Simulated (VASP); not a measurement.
Computed with PBE GGA, VASP's PBE PAW potentials (set 64) (plane waves; VASP).

The input files of a VASP run:

KPOINTS:
```
kpoints
0
G
  3 2 3
0.5 0.5 0.5
```

### INCAR
```
! general
SYSTEM   =  BaZrS3
PREC     =  Accurate
ENCUT    =  300
LREAL    =  Auto
LASPH    =  .TRUE.

! electronic loop
EDIFF    =  1E-6
NELM     =  100
ALGO     =  Normal
LMAXMIX  =  4

! smearing
ISMEAR   =  -1
SIGMA    =  0.05

! functional
GGA      =  PE

! ions
ISIF     =  2

! output
LWAVE    =  .FALSE.
LCHARG   =  .FALSE.
```

File POSCAR:
```
BaZrS3
1
    7.1730160000     0.0000000000     0.0000000000
    0.0000000000    10.0960460000     0.0000000000
    0.0000000000     0.0000000000     7.1017030000
Ba Zr S
4 4 12
Direct
  0.0430300000   0.2500000000   0.0087500000
  0.9569700000   0.7500000000   0.9912500000
  0.4569700000   0.7500000000   0.5087500000
  0.5430300000   0.2500000000   0.4912500000
  0.0000000000   0.0000000000   0.5000000000
  0.5000000000   0.0000000000   0.0000000000
  0.5000000000   0.5000000000   0.0000000000
  0.0000000000   0.5000000000   0.5000000000
  0.9941600000   0.2500000000   0.5609000000
  0.0058400000   0.7500000000   0.4391000000
  0.5058400000   0.7500000000   0.0609000000
  0.4941600000   0.2500000000   0.9391000000
  0.2132600000   0.9681800000   0.7866200000
  0.7867400000   0.0318200000   0.2133800000
  0.2867400000   0.0318200000   0.2866200000
  0.7132600000   0.9681800000   0.7133800000
  0.7132600000   0.5318200000   0.7133800000
  0.2867400000   0.4681800000   0.2866200000
  0.7867400000   0.4681800000   0.2133800000
  0.2132600000   0.5318200000   0.7866200000
```

POTCAR, in this order: Ba_sv Zr_sv S (PBE.64 set). Program: vasp_std.

What VASP printed:

OSZICAR:
```
       N       E                     dE             d eps       ncg     rms          rms(c)
DAV:   1     0.100564926556E+04    0.10056E+04   -0.55872E+04   784   0.993E+02
DAV:   2    -0.395173238701E+02   -0.10452E+04   -0.10110E+04  1000   0.284E+02
DAV:   3    -0.132298882185E+03   -0.92782E+02   -0.92210E+02   968   0.795E+01
DAV:   4    -0.139158440666E+03   -0.68596E+01   -0.68534E+01  1248   0.193E+01
DAV:   5    -0.139754134613E+03   -0.59569E+00   -0.59566E+00  1120   0.362E+00    0.319E+01
DAV:   6    -0.127607945390E+03    0.12146E+02   -0.37207E+01   872   0.152E+01    0.154E+01
DAV:   7    -0.127855129220E+03   -0.24718E+00   -0.53092E+00  1128   0.500E+00    0.855E+00
DAV:   8    -0.127876952561E+03   -0.21823E-01   -0.68572E-01   976   0.241E+00    0.261E+00
DAV:   9    -0.127869905641E+03    0.70469E-02   -0.18964E-01   912   0.133E+00    0.646E-01
DAV:  10    -0.127868015523E+03    0.18901E-02   -0.16512E-02   952   0.410E-01    0.283E-01
DAV:  11    -0.127870380122E+03   -0.23646E-02   -0.49761E-03   992   0.235E-01    0.141E-01
DAV:  12    -0.127870395436E+03   -0.15314E-04   -0.76898E-04   904   0.860E-02    0.372E-02
DAV:  13    -0.127870437773E+03   -0.42337E-04   -0.92614E-05   960   0.278E-02    0.136E-02
DAV:  14    -0.127870448721E+03   -0.10948E-04   -0.14665E-05   856   0.105E-02    0.618E-03
DAV:  15    -0.127870450248E+03   -0.15268E-05   -0.11805E-06   512   0.353E-03    0.233E-03
DAV:  16    -0.127870450293E+03   -0.45637E-07   -0.52911E-07   480   0.209E-03
   1 F= -.12787045E+03 E0= -.12787045E+03  d E =-.398995E-06
```

File OUTCAR:
```
------------------------ aborting loop because EDIFF is reached ----------------------------------------
  FORCE on cell =-STRESS in cart. coord.  units (eV):
  Direction    XX          YY          ZZ          XY          YZ          ZX
  --------------------------------------------------------------------------------------
  Total       -3.5466225     -3.7108675     -3.6007331      0.0000000      0.0000000      0.0000000
  in kB      -11.0486678    -11.5603346    -11.2172369      0.0000000      0.0000000      0.0000000
  external PRESSURE =     -11.2754131 kB  Pullay stress =       0.0000000 kB
  volume of cell :      514.30
      direct lattice vectors                 reciprocal lattice vectors
     7.173016000  0.000000000  0.000000000     0.139411372  0.000000000  0.000000000
     0.000000000 10.096046000  0.000000000     0.000000000  0.099048677  0.000000000
     0.000000000  0.000000000  7.101703000     0.000000000  0.000000000  0.140811296
  FREE ENERGIE OF THE ION-ELECTRON SYSTEM (eV)
  ---------------------------------------------------
  free  energy   TOTEN  =      -127.8704502932 eV

  energy  without entropy=     -127.8704498942  energy(sigma->0) =     -127.87045009
```
(Selected blocks of OUTCAR.)

### OUTCAR
```
 val. band max:        3.4448244336   @ k =   0.5000   0.2500   0.5000

 cond. band min:       4.9786556185   @ k =   0.1667   0.2500   0.1667


 Fermi energy:         4.2137561471

 k-point     1 :       0.1667    0.2500    0.1667
  band No.  band energies     occupation
      1     -45.4227      2.00000
      2     -45.4227      2.00000
      3     -45.4225      2.00000
      4     -45.4224      2.00000
      5     -23.4620      2.00000
      6     -23.4602      2.00000
      7     -23.4583      2.00000
      8     -23.4578      2.00000
      9     -23.4509      2.00000
     10     -23.4506      2.00000
     11     -23.4495      2.00000
     12     -23.4484      2.00000
     13     -23.4468      2.00000
     14     -23.4464      2.00000
     15     -23.4393      2.00000
     16     -23.4389      2.00000
     17     -23.0039      2.00000
     18     -23.0005      2.00000
     19     -22.9983      2.00000
     20     -22.9963      2.00000
     21      -8.8820      2.00000
     22      -8.7600      2.00000
     23      -8.7091      2.00000
     24      -8.6027      2.00000
     25      -8.5361      2.00000
     26      -8.4789      2.00000
     27      -8.4307      2.00000
     28      -8.4020      2.00000
     29      -8.3450      2.00000
     30      -8.2320      2.00000
     31      -8.2198      2.00000
     32      -8.2160      2.00000
     33      -7.9026      2.00000
     34      -7.5980      2.00000
     35      -7.5078      2.00000
     36      -7.4742      2.00000
     37      -7.4217      2.00000
     38      -7.3561      2.00000
     39      -7.3273      2.00000
     40      -7.2481      2.00000
     41      -7.2281      2.00000
     42      -7.1560      2.00000
     43      -7.0510      2.00000
     44      -7.0210      2.00000
     45      -0.4478      2.00000
     46      -0.2017      2.00000
     47       0.0509      2.00000
     48       0.3595      2.00000
     49       0.4353      2.00000
     50       0.4944      2.00000
     51       0.5478      2.00000
...
```

At this cut-off the stress carries a Pulay error, which pulls relaxed volumes low. Unless said otherwise, spin-orbit coupling is left out, though it shifts the bands of the heavy elements here.

The structure comes from a computed database's BaZrS3 entry; how it stands against other phases isn't given here. The cell was not relaxed at this level.
